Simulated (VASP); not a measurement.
These are LDA (Ceperley-Alder, Perdew-Zunger), VASP's LDA PAW potentials (set 64) (plane waves; VASP) values and carry that method's errors.

The input files of a VASP run:

**KPOINTS**
```
Automatic mesh
0
Gamma
5 7 7
0 0 0
```

INCAR:
```
# general
SYSTEM              = InAs
PREC                = Accurate
ENCUT               = 500
LREAL               = F
LASPH               = T

# electronic loop
EDIFF               = 1E-6
NELM                = 100
ALGO                = Normal
LMAXMIX             = 4

# smearing
ISMEAR              = 1
SIGMA               = 0.1

# ions
IBRION              = 2
NSW                 = 30
ISIF                = 3
EDIFFG              = -0.01

# output
LWAVE               = F
LCHARG              = F

# other
LATTICE_CONSTRAINTS = .FALSE. .FALSE. .TRUE.
```

POSCAR:
```
InAs
1
    5.9567789856     0.0000000000     0.0000000000
    0.0000000000     4.2698146786     0.0000000000
    0.0000000000     0.0000000000     4.2889817748
In As
2 2
Direct
  0.0003970515   0.0000000000   0.0000000000
  0.5003970515   0.5000000000   0.5000000000
  0.2496029485   0.0000000000   0.5000000000
  0.7496029485   0.5000000000   1.0000000000
```

POTCAR, in this order: In_d As (LDA.64 set). Program: vasp_std.

The resulting files:

File OUTCAR:
```
 ion  position               nearest neighbor table
   1  0.000  0.000  0.000-   4 2.61   4 2.61   3 2.61   3 2.61
   2  0.500  0.500  0.500-   3 2.61   3 2.61   4 2.61   4 2.61
   3  0.250  0.000  0.500-   2 2.61   2 2.61   1 2.61   1 2.61
   4  0.750  0.500  0.000-   1 2.61   1 2.61   2 2.61   2 2.61
  LATTYP: Found a simple orthorhombic cell.
 ALAT       =     4.2698146786
 B/A-ratio  =     1.0044889761
 C/A-ratio  =     1.3950907555
 Subroutine PRICEL returns following result:
  LATTYP: Found a body centered orthorhombic cell.
 ALAT       =     4.2698146786
 B/A-ratio  =     1.0044889761
 C/A-ratio  =     1.3950907555
 Subroutine GETGRP returns: Found  4 space group operations
The static configuration has the point symmetry C_2v.
The dynamic configuration has the point symmetry C_2v.
 Subroutine INISYM returns: Found  4 space group operations
 Subroutine IBZKPT returns following result:
 Found     48 irreducible k-points:

 Following reciprocal coordinates:
            Coordinates               Weight
  0.000000  0.000000  0.000000      1.000000
  0.200000  0.000000  0.000000      2.000000
  0.400000  0.000000  0.000000      2.000000
  0.000000  0.142857  0.000000      2.000000
  0.200000  0.142857  0.000000      4.000000
  0.400000  0.142857  0.000000      4.000000
  0.000000  0.285714  0.000000      2.000000
  0.200000  0.285714  0.000000      4.000000
  0.400000  0.285714  0.000000      4.000000
  0.000000  0.428571  0.000000      2.000000
  0.200000  0.428571  0.000000      4.000000
  0.400000  0.428571  0.000000      4.000000
  0.000000  0.000000  0.142857      2.000000
  0.200000  0.000000  0.142857      4.000000
  0.400000  0.000000  0.142857      4.000000
  0.000000  0.142857  0.142857      4.000000
  0.200000  0.142857  0.142857      8.000000
...
```

File OSZICAR:
```
       N       E                     dE             d eps       ncg     rms          rms(c)
DAV:   1     0.290755867556E+03    0.29076E+03   -0.16344E+04  2112   0.177E+03
DAV:   2     0.102881718753E+02   -0.28047E+03   -0.27597E+03  2172   0.409E+02
DAV:   3    -0.175564912108E+02   -0.27845E+02   -0.27223E+02  2614   0.146E+02
DAV:   4    -0.186335337739E+02   -0.10770E+01   -0.10753E+01  2476   0.314E+01
DAV:   5    -0.186890905037E+02   -0.55557E-01   -0.55548E-01  3244   0.626E+00    0.687E+00
DAV:   6    -0.181332087791E+02    0.55588E+00   -0.10870E+00  2898   0.154E+01    0.369E+00
DAV:   7    -0.180598469711E+02    0.73362E-01   -0.44824E-01  3288   0.472E+00    0.860E-01
DAV:   8    -0.180519852721E+02    0.78617E-02   -0.48263E-02  3168   0.287E+00    0.450E-01
DAV:   9    -0.180514369421E+02    0.54833E-03   -0.30049E-03  3270   0.737E-01    0.219E-01
DAV:  10    -0.180514262369E+02    0.10705E-04   -0.57929E-04  3244   0.305E-01    0.870E-02
DAV:  11    -0.180514171340E+02    0.91029E-05   -0.26301E-04  2870   0.249E-01    0.398E-02
DAV:  12    -0.180514129749E+02    0.41591E-05   -0.16543E-05  2276   0.373E-02    0.107E-02
DAV:  13    -0.180514129979E+02   -0.23028E-07   -0.34127E-06  2228   0.116E-02
   1 F= -.18051413E+02 E0= -.18051411E+02  d E =-.180514E+02
```

### OUTCAR
```
------------------------ aborting loop because EDIFF is reached ----------------------------------------
  FORCE on cell =-STRESS in cart. coord.  units (eV):
  Direction    XX          YY          ZZ          XY          YZ          ZX
  --------------------------------------------------------------------------------------
  Total        0.4399057      0.2431871      0.0163576      0.0000000      0.0000000      0.0000000
  in kB        6.4609357      3.5717113      0.2402458      0.0000000      0.0000000      0.0000000
  external PRESSURE =       3.4242976 kB  Pullay stress =       0.0000000 kB
  volume of cell :      109.09
      direct lattice vectors                 reciprocal lattice vectors
     5.956778986  0.000000000  0.000000000     0.167875962  0.000000000  0.000000000
     0.000000000  4.269814679  0.000000000     0.000000000  0.234202202  0.000000000
     0.000000000  0.000000000  4.288981775     0.000000000  0.000000000  0.233155572
  FREE ENERGIE OF THE ION-ELECTRON SYSTEM (eV)
  ---------------------------------------------------
  free  energy   TOTEN  =       -18.0514129979 eV

  energy  without entropy=      -18.0514056264  energy(sigma->0) =      -18.05141054

 reached required accuracy - stopping structural energy minimisation
```
(Selected blocks of OUTCAR.)

### OUTCAR
```
 val. band max:        4.4662478775   @ k =   0.0000   0.0000   0.0000

 cond. band min:       4.5255419127   @ k =   0.0000   0.0000   0.0000


 Fermi energy:         4.4934069950

 k-point     1 :       0.0000    0.0000    0.0000
  band No.  band energies     occupation
      1     -10.1080      2.00000
      2      -9.9112      2.00000
      3      -9.9110      2.00000
      4      -9.9059      2.00000
      5      -9.8237      2.00000
      6      -9.8223      2.00000
      7      -9.8205      2.00000
      8      -9.7761      2.00000
      9      -9.7743      2.00000
     10      -9.7484      2.00000
     11      -7.5250      2.00000
     12      -5.4098      2.00000
     13      -1.4370      2.00000
     14       2.0031      2.00000
     15       2.0491      2.00000
     16       4.1481      2.00001
     17       4.4364      1.81250
     18       4.4662      1.44142
     19       4.5255      0.48599
     20       5.8215     -0.00000
     21       6.3419     -0.00000
     22       8.2906      0.00000

 k-point     2 :       0.2000    0.0000    0.0000
  band No.  band energies     occupation
      1     -10.0922      2.00000
      2      -9.9302      2.00000
      3      -9.9032      2.00000
      4      -9.9029      2.00000
      5      -9.8324      2.00000
      6      -9.8312      2.00000
      7      -9.8158      2.00000
      8      -9.7796      2.00000
      9      -9.7719      2.00000
     10      -9.7509      2.00000
     11      -7.3792      2.00000
     12      -5.7253      2.00000
     13      -0.9748      2.00000
     14       2.1613      2.00000
     15       2.2067      2.00000
     16       2.8333      2.00000
     17       4.0522      2.00000
     18       4.0864      2.00000
     19       5.8338     -0.00000
     20       5.9081     -0.00000
     21       6.5973      0.00000
     22       7.7679      0.00000

 k-point     3 :       0.4000    0.0000    0.0000
  band No.  band energies     occupation
      1     -10.0483      2.00000
...
```

Unless said otherwise, spin-orbit coupling is left out, though it shifts the bands of the heavy elements here.

The compound is InAs in the zinc blende structure. This is a periodic bulk cell, without vacuum, strained as a (110) film would be: nominally -1 % along x and 0 % along y, with z left free. These strains are nominal, since the ratio of the x and y axes is further from the cubic √2 than they alone would make it. The 0.06 eV between the printed band edges is smaller than the smearing width, and the bands on both sides are partly filled at Γ, so it is no measure of the real gap of InAs.
